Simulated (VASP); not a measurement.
Computed with PBE GGA, VASP's PBE PAW potentials (set 64) (plane waves; VASP).

A VASP calculation is set up with these files.

### POSCAR
```
Ni3Al(111) slab
1.0
  5.0443603555   0.0000000000   0.0000000000
 -2.5221801777   4.3685443844   0.0000000000
  0.0000000000   0.0000000000  25.2837399764
Al Ni
5 15
Cart
 -0.0000025221   2.9123643791   8.5070909012
  2.5221826999   1.4561800053  10.5627396821
  0.0000000000   0.0000000000  12.6418699882
 -0.0000025221   2.9123643791  14.7210002943
  2.5221826999   1.4561800053  16.7766490752
  3.7888228980   0.7248849174   8.5541301060
  2.5221776556   2.9187789182   8.5541301060
  1.2555324132   0.7248849174   8.5541301060
 -1.2596345457   3.6396132954  10.5741265507
  0.0000025219   1.4578578098  10.5741265507
  1.2596395897   3.6396132954  10.5741265507
  1.2610900889   2.1842721922  12.6418699882
  2.5221801778   0.0000000000  12.6418699882
 -1.2610900889   2.1842721922  12.6418699882
  3.7818147235   0.7289310890  14.7096134257
  2.5221776559   2.9106865746  14.7096134257
  1.2625405881   0.7289310890  14.7096134257
 -1.2666427202   3.6436594670  16.7296098704
  0.0000025222   1.4497654662  16.7296098704
  1.2666477646   3.6436594670  16.7296098704
```

KPOINTS:
```
Automatic mesh
0
Gamma
6 6 1
0 0 0
```

INCAR:
```
# general
SYSTEM =Ni3Al(111) slab
PREC   =Normal
ENCUT  =400   # plane-wave cut-off (eV)
LREAL  =Auto
LASPH  =.True.   # aspherical one-centre terms

# electronic loop
EDIFF  =1E-5   # SCF stop (eV)
NELM   =100
NELMIN =4
ALGO   =Normal
LMAXMIX=4

# smearing
ISMEAR =1
SIGMA  =0.1   # width (eV)

# functional
GGA    =PE   # PBE

# spin
ISPIN  =2   # spin-polarised
MAGMOM =0.0 0.0 0.0 0.0 0.0 0.5 0.5 0.5 0.5 0.5 0.5 0.5 0.5 0.5 0.5 0.5 0.5 0.5 0.5 0.5

# ions
IBRION =2
NSW    =120   # most ionic steps
ISIF   =2   # forces and stress, cell fixed
EDIFFG =-0.03   # ionic stop

# output
LWAVE  =.True.
LCHARG =.False.
LORBIT =10

# other
LDIPOL =.True.
IDIPOL =3
DIPOL  =0.5 0.5 0.5
```

POTCAR, in this order: Al Ni (PBE.64 set). Program: vasp_std.

The run wrote:

File OSZICAR:
```
...
       N       E                     dE             d eps       ncg     rms          rms(c)
DAV:   1    -0.104370560050E+03   -0.27983E-02   -0.19070E+00  2884   0.416E+00    0.265E-01
DAV:   2    -0.104385336254E+03   -0.14776E-01   -0.44517E-02  3951   0.324E+00    0.159E+00
DAV:   3    -0.104371173502E+03    0.14163E-01   -0.28773E-02  3353   0.294E+00    0.147E-01
DAV:   4    -0.104371858658E+03   -0.68516E-03   -0.43406E-03  4052   0.616E-01    0.233E-01
DAV:   5    -0.104371672681E+03    0.18598E-03   -0.15416E-03  3195   0.581E-01    0.923E-02
DAV:   6    -0.104371627620E+03    0.45061E-04   -0.26443E-04  3440   0.178E-01    0.620E-02
DAV:   7    -0.104371584632E+03    0.42988E-04   -0.97508E-05  3183   0.626E-02    0.297E-02
DAV:   8    -0.104371584992E+03   -0.35995E-06   -0.96172E-06  1796   0.401E-02
   5 F= -.10437158E+03 E0= -.10437168E+03  d E =-.381959E-02  mag=     3.2842
       N       E                     dE             d eps       ncg     rms          rms(c)
DAV:   1    -0.104361883471E+03    0.97012E-02   -0.14007E+01  2884   0.113E+01    0.815E-01
DAV:   2    -0.104498816896E+03   -0.13693E+00   -0.43583E-01  3770   0.102E+01    0.464E+00
DAV:   3    -0.104367939722E+03    0.13088E+00   -0.25719E-01  3414   0.928E+00    0.473E-01
DAV:   4    -0.104372821304E+03   -0.48816E-02   -0.40962E-02  4139   0.193E+00    0.676E-01
DAV:   5    -0.104371140300E+03    0.16810E-02   -0.12309E-02  3203   0.161E+00    0.266E-01
DAV:   6    -0.104370842281E+03    0.29802E-03   -0.17506E-03  3277   0.446E-01    0.195E-01
DAV:   7    -0.104370369865E+03    0.47242E-03   -0.93746E-04  4178   0.243E-01    0.872E-02
DAV:   8    -0.104370355860E+03    0.14005E-04   -0.16458E-04  3246   0.168E-01    0.261E-02
DAV:   9    -0.104370418063E+03   -0.62203E-04   -0.27460E-05  2213   0.476E-02    0.213E-02
DAV:  10    -0.104370510565E+03   -0.92501E-04   -0.17685E-05  1968   0.455E-02    0.180E-02
DAV:  11    -0.104370605432E+03   -0.94867E-04   -0.47332E-06  1811   0.204E-02    0.130E-02
DAV:  12    -0.104370749048E+03   -0.14362E-03   -0.37743E-06  1802   0.199E-02    0.955E-03
DAV:  13    -0.104370919738E+03   -0.17069E-03   -0.60232E-06  1881   0.283E-02    0.115E-02
DAV:  14    -0.104370978748E+03   -0.59010E-04   -0.47163E-06  1883   0.165E-02    0.453E-03
DAV:  15    -0.104370947715E+03    0.31033E-04   -0.15773E-06  1737   0.956E-03    0.417E-03
DAV:  16    -0.104370944401E+03    0.33143E-05   -0.12523E-06  1673   0.987E-03
   6 F= -.10437094E+03 E0= -.10437130E+03  d E =-.317900E-02  mag=     3.3269
       N       E                     dE             d eps       ncg     rms          rms(c)
DAV:   1    -0.104371082070E+03   -0.13435E-03   -0.52279E+00  2884   0.691E+00    0.393E-01
DAV:   2    -0.104404010304E+03   -0.32928E-01   -0.95302E-02  4435   0.467E+00    0.247E+00
DAV:   3    -0.104372368798E+03    0.31642E-01   -0.61840E-02  3329   0.418E+00    0.218E-01
DAV:   4    -0.104374257418E+03   -0.18886E-02   -0.96870E-03  3987   0.898E-01    0.360E-01
DAV:   5    -0.104373825995E+03    0.43142E-03   -0.40983E-03  3210   0.938E-01    0.147E-01
DAV:   6    -0.104373633551E+03    0.19244E-03   -0.84131E-04  3891   0.336E-01    0.965E-02
DAV:   7    -0.104373635163E+03   -0.16114E-05   -0.20029E-04  3133   0.125E-01    0.477E-02
DAV:   8    -0.104373629129E+03    0.60333E-05   -0.32291E-05  2463   0.576E-02
   7 F= -.10437363E+03 E0= -.10437383E+03  d E =-.586373E-02  mag=     3.3198
       N       E                     dE             d eps       ncg     rms          rms(c)
DAV:   1    -0.104373672140E+03   -0.36977E-04   -0.37514E-01  2891   0.185E+00    0.114E-01
DAV:   2    -0.104376408326E+03   -0.27362E-02   -0.78912E-03  4134   0.138E+00    0.692E-01
DAV:   3    -0.104373837571E+03    0.25708E-02   -0.50695E-03  3362   0.126E+00    0.592E-02
DAV:   4    -0.104373978180E+03   -0.14061E-03   -0.75330E-04  3958   0.231E-01    0.894E-02
DAV:   5    -0.104373968463E+03    0.97167E-05   -0.26975E-04  3202   0.243E-01    0.441E-02
DAV:   6    -0.104374007724E+03   -0.39260E-04   -0.56240E-05  2678   0.952E-02    0.268E-02
DAV:   7    -0.104374060268E+03   -0.52544E-04   -0.17839E-05  1824   0.308E-02    0.143E-02
DAV:   8    -0.104374075406E+03   -0.15138E-04   -0.60734E-06  1715   0.254E-02    0.325E-03
DAV:   9    -0.104374085293E+03   -0.98872E-05   -0.27887E-06  1666   0.824E-03
   8 F= -.10437409E+03 E0= -.10437433E+03  d E =-.631989E-02  mag=     3.3165
       N       E                     dE             d eps       ncg     rms          rms(c)
DAV:   1    -0.104372962994E+03    0.11124E-02   -0.26000E+00  2884   0.488E+00    0.301E-01
DAV:   2    -0.104391031055E+03   -0.18068E-01   -0.57831E-02  4046   0.364E+00    0.173E+00
DAV:   3    -0.104374089003E+03    0.16942E-01   -0.35140E-02  3431   0.327E+00    0.193E-01
DAV:   4    -0.104374974858E+03   -0.88586E-03   -0.62705E-03  4156   0.838E-01    0.304E-01
DAV:   5    -0.104374570857E+03    0.40400E-03   -0.22749E-03  3161   0.702E-01    0.922E-02
DAV:   6    -0.104374581238E+03   -0.10381E-04   -0.41308E-04  3357   0.157E-01    0.587E-02
DAV:   7    -0.104374569202E+03    0.12037E-04   -0.14225E-04  3295   0.839E-02    0.274E-02
DAV:   8    -0.104374561522E+03    0.76796E-05   -0.17118E-05  1851   0.444E-02
   9 F= -.10437456E+03 E0= -.10437484E+03  d E =-.476229E-03  mag=     3.3174
       N       E                     dE             d eps       ncg     rms          rms(c)
DAV:   1    -0.104374856457E+03   -0.28726E-03   -0.48739E-01  2884   0.211E+00    0.113E-01
DAV:   2    -0.104377208217E+03   -0.23518E-02   -0.77436E-03  4365   0.128E+00    0.641E-01
DAV:   3    -0.104375025523E+03    0.21827E-02   -0.44042E-03  3334   0.115E+00    0.757E-02
DAV:   4    -0.104375213098E+03   -0.18757E-03   -0.94871E-04  4046   0.347E-01    0.133E-01
DAV:   5    -0.104375134316E+03    0.78782E-04   -0.42845E-04  3204   0.308E-01    0.372E-02
DAV:   6    -0.104375155953E+03   -0.21636E-04   -0.89762E-05  3105   0.662E-02    0.228E-02
DAV:   7    -0.104375158903E+03   -0.29505E-05   -0.19978E-05  1768   0.408E-02
  10 F= -.10437516E+03 E0= -.10437542E+03  d E =-.107361E-02  mag=     3.3175
       N       E                     dE             d eps       ncg     rms          rms(c)
DAV:   1    -0.104375161448E+03   -0.54949E-05   -0.10762E-02  2996   0.315E-01    0.199E-02
DAV:   2    -0.104375220493E+03   -0.59046E-04   -0.23072E-04  3877   0.223E-01    0.101E-01
DAV:   3    -0.104375164152E+03    0.56341E-04   -0.12489E-04  3038   0.197E-01    0.188E-02
DAV:   4    -0.104375167497E+03   -0.33456E-05   -0.23263E-05  1720   0.673E-02
  11 F= -.10437517E+03 E0= -.10437543E+03  d E =-.108220E-02  mag=     3.3175
       N       E                     dE             d eps       ncg     rms          rms(c)
DAV:   1    -0.104375602535E+03   -0.43838E-03   -0.26131E-01  2884   0.159E+00    0.754E-02
DAV:   2    -0.104375819164E+03   -0.21663E-03   -0.31984E-03  3135   0.346E-01    0.595E-02
DAV:   3    -0.104375853176E+03   -0.34012E-04   -0.22414E-04  4322   0.174E-01    0.797E-02
DAV:   4    -0.104375837825E+03    0.15351E-04   -0.16365E-04  3299   0.224E-01    0.613E-02
DAV:   5    -0.104375813588E+03    0.24237E-04   -0.84745E-05  2752   0.154E-01    0.583E-02
DAV:   6    -0.104375789241E+03    0.24347E-04   -0.14111E-04  3141   0.194E-01    0.507E-02
DAV:   7    -0.104375756826E+03    0.32415E-04   -0.31795E-05  1860   0.887E-02    0.782E-03
DAV:   8    -0.104375765323E+03   -0.84968E-05   -0.65010E-06  1792   0.113E-02
  12 F= -.10437577E+03 E0= -.10437597E+03  d E =-.597826E-03  mag=     3.3111
       N       E                     dE             d eps       ncg     rms          rms(c)
DAV:   1    -0.104375776893E+03   -0.20067E-04   -0.14337E-03  3038   0.118E-01    0.839E-03
DAV:   2    -0.104375786298E+03   -0.94045E-05   -0.15927E-05  1723   0.427E-02    0.178E-02
DAV:   3    -0.104375788251E+03   -0.19536E-05   -0.12026E-05  1666   0.534E-02    0.121E-02
DAV:   4    -0.104375793167E+03   -0.49160E-05   -0.31193E-06  1701   0.245E-02
  13 F= -.10437579E+03 E0= -.10437600E+03  d E =-.625670E-03  mag=     3.3094
```

OUTCAR:
```
------------------------ aborting loop because EDIFF is reached ----------------------------------------
  FORCE on cell =-STRESS in cart. coord.  units (eV):
  Direction    XX          YY          ZZ          XY          YZ          ZX
  --------------------------------------------------------------------------------------
  Total       -5.1444720     -5.1444724     -0.2193048     -0.0000000      0.0000000      0.0000000
  in kB      -14.7933734    -14.7933746     -0.6306298     -0.0000000      0.0000000      0.0000000
  external PRESSURE =     -10.0724593 kB  Pullay stress =       0.0000000 kB
  volume of cell :      557.17
      direct lattice vectors                 reciprocal lattice vectors
     5.044360356  0.000000000  0.000000000     0.198241190  0.114454600  0.000000000
    -2.522180178  4.368544384  0.000000000     0.000000000  0.228909200  0.000000000
     0.000000000  0.000000000 25.283739976     0.000000000  0.000000000  0.039551111
 POSITION                                       TOTAL-FORCE (eV/Angst)
 -----------------------------------------------------------------------------------
     -0.00000      2.91236      8.50284        -0.000000     -0.000000      0.029681
      2.52218      1.45618     10.59828        -0.000000     -0.000000     -0.017118
     -0.00000      0.00000     12.64187        -0.000000     -0.000000      0.000000
     -0.00000      2.91236     14.68546        -0.000000     -0.000000      0.017118
      2.52218      1.45618     16.78090        -0.000000     -0.000000     -0.029681
      3.78505      0.72706      8.58493        -0.002149      0.001241      0.011222
      2.52218      2.91442      8.58493        -0.000000     -0.002481      0.011222
      1.25931      0.72706      8.58493         0.002149      0.001241      0.011222
     -1.25555      3.63725     10.59225        -0.018628      0.010755     -0.001037
      0.00000      1.46258     10.59225        -0.000000     -0.021510     -0.001037
      1.25555      3.63725     10.59225         0.018628      0.010755     -0.001037
      1.26109      2.18427     12.64187        -0.000000     -0.000000      0.000000
      2.52218      0.00000     12.64187        -0.000000     -0.000000      0.000000
     -1.26109      2.18427     12.64187        -0.000000     -0.000000      0.000000
      3.77773      0.73129     14.69149         0.018628     -0.010755      0.001037
      2.52218      2.90597     14.69149         0.000000      0.021510      0.001037
      1.26663      0.73129     14.69149        -0.018628     -0.010755      0.001037
     -1.26287      3.64148     16.69881         0.002149     -0.001241     -0.011222
      0.00000      1.45412     16.69881         0.000000      0.002481     -0.011222
      1.26287      3.64148     16.69881        -0.002149     -0.001241     -0.011222
 -----------------------------------------------------------------------------------
    total drift:                               -0.000000      0.000000      0.000000
  FREE ENERGIE OF THE ION-ELECTRON SYSTEM (eV)
  ---------------------------------------------------
  free  energy   TOTEN  =      -104.3757931672 eV

  energy  without entropy=     -104.3764098312  energy(sigma->0) =     -104.37599872

 total charge

# of ion       s       p       d       tot
------------------------------------------
    1        0.436   0.356   0.000   0.792
    2        0.406   0.396   0.000   0.802
    3        0.406   0.395   0.000   0.801
    4        0.406   0.396   0.000   0.802
    5        0.436   0.356   0.000   0.792
    6        0.480   0.398   8.377   9.255
    7        0.480   0.398   8.377   9.255
    8        0.480   0.398   8.377   9.255
    9        0.491   0.513   8.382   9.385
   10        0.491   0.513   8.382   9.385
   11        0.491   0.513   8.382   9.385
   12        0.493   0.519   8.375   9.386
   13        0.493   0.519   8.375   9.386
   14        0.493   0.519   8.375   9.386
   15        0.491   0.513   8.382   9.385
   16        0.491   0.513   8.382   9.385
   17        0.491   0.513   8.382   9.385
   18        0.480   0.398   8.377   9.255
   19        0.480   0.398   8.377   9.255
   20        0.480   0.398   8.377   9.255
--------------------------------------------------
tot          9.393   8.916 125.675 143.984

 magnetization (x)

# of ion       s       p       d       tot
------------------------------------------
    1       -0.003  -0.009   0.000  -0.011
    2       -0.001  -0.008   0.000  -0.008
    3       -0.002  -0.008   0.000  -0.011
    4       -0.001  -0.008   0.000  -0.008
    5       -0.003  -0.009   0.000  -0.011
    6       -0.001  -0.006   0.213   0.206
    7       -0.001  -0.006   0.213   0.206
    8       -0.001  -0.006   0.213   0.206
    9       -0.004  -0.012   0.278   0.262
   10       -0.004  -0.012   0.278   0.262
   11       -0.004  -0.012   0.278   0.262
   12       -0.003  -0.011   0.266   0.253
   13       -0.003  -0.011   0.266   0.253
   14       -0.003  -0.011   0.266   0.253
   15       -0.004  -0.012   0.278   0.262
   16       -0.004  -0.012   0.278   0.262
   17       -0.004  -0.012   0.278   0.262
   18       -0.001  -0.006   0.213   0.206
   19       -0.001  -0.006   0.213   0.206
   20       -0.001  -0.006   0.213   0.206
--------------------------------------------------
tot         -0.047  -0.180   3.743   3.516

 reached required accuracy - stopping structural energy minimisation
```
(Selected blocks of OUTCAR.)

File CONTCAR:
```
Ni3Al(111) slab
   1.00000000000000
     5.0443603555000003    0.0000000000000000    0.0000000000000000
    -2.5221801777000001    4.3685443843999998    0.0000000000000000
     0.0000000000000000    0.0000000000000000   25.2837399763999997
  Al              Ni
     5    15
Direct
     0.3333330000000032    0.6666669999999968    0.3362969573192588
     0.6666669999999968    0.3333330000000032    0.4191736821046959
     0.0000000000000000    0.0000000000000000    0.5000000000000000
     0.3333330000000032    0.6666669999999968    0.5808263178953043
     0.6666669999999968    0.3333330000000032    0.6637030426807412
     0.8335685046630358    0.1664314953369643    0.3395435980090080
     0.8335685046630358    0.6671380093260688    0.3395435980090080
     0.3328619906739311    0.1664314953369643    0.3395435980090080
     0.1673989528339836    0.8326010471660165    0.4189352306453709
     0.1673989528339836    0.3347969057679715    0.4189352306453709
     0.6652030942320286    0.8326010471660165    0.4189352306453709
     0.5000000000000000    0.5000000000000000    0.5000000000000000
     0.5000000000000000    0.0000000000000000    0.5000000000000000
     0.0000000000000000    0.5000000000000000    0.5000000000000000
     0.8326010471660165    0.1673989528339836    0.5810647693546293
     0.8326010471660165    0.6652030942320286    0.5810647693546293
     0.3347969057679715    0.1673989528339836    0.5810647693546293
     0.1664314953369643    0.8335685046630358    0.6604564019909920
     0.1664314953369643    0.3328619906739311    0.6604564019909920
     0.6671380093260688    0.8335685046630358    0.6604564019909920
```

File OUTCAR:
```
 val. band max:        1.0873013744   @ k =   0.1667   0.0000   0.0000

 cond. band min:       1.0904994952   @ k =   0.0000   0.0000   0.0000


 Fermi energy:         1.0889680423

 spin component 1

 k-point     1 :       0.0000    0.0000    0.0000
  band No.  band energies     occupation
      1      -8.5996      1.00000
      2      -7.6956      1.00000
      3      -6.3462      1.00000
      4      -4.9407      1.00000
      5      -4.5006      1.00000
      6      -3.2679      1.00000
      7      -3.1863      1.00000
      8      -3.1025      1.00000
      9      -2.8131      1.00000
     10      -2.8131      1.00000
     11      -2.7831      1.00000
     12      -2.7315      1.00000
     13      -2.5927      1.00000
     14      -2.5927      1.00000
     15      -2.5828      1.00000
     16      -2.5828      1.00000
     17      -2.1774      1.00000
     18      -2.1716      1.00000
     19      -2.1716      1.00000
     20      -2.1655      1.00000
     21      -2.1655      1.00000
     22      -2.1582      1.00000
     23      -2.1582      1.00000
     24      -2.0417      1.00000
     25      -1.8607      1.00000
     26      -1.8607      1.00000
     27      -1.8042      1.00000
     28      -1.5311      1.00000
     29      -1.5311      1.00000
     30      -1.4050      1.00000
     31      -1.2940      1.00000
     32      -1.2940      1.00000
     33      -1.1357      1.00000
     34      -1.0235      1.00000
     35      -1.0235      1.00000
     36      -0.9306      1.00000
     37      -0.9078      1.00000
     38      -0.9078      1.00000
     39      -0.8980      1.00000
     40      -0.7193      1.00000
     41      -0.7193      1.00000
     42      -0.5871      1.00000
     43      -0.5746      1.00000
     44      -0.5144      1.00000
     45      -0.3711      1.00000
     46      -0.3711      1.00000
     47      -0.3590      1.00000
     48      -0.3590      1.00000
     49      -0.3296      1.00000
...
```

The cell is a thin slab with vacuum, built from Ni3Al (L1_2): (111) face.
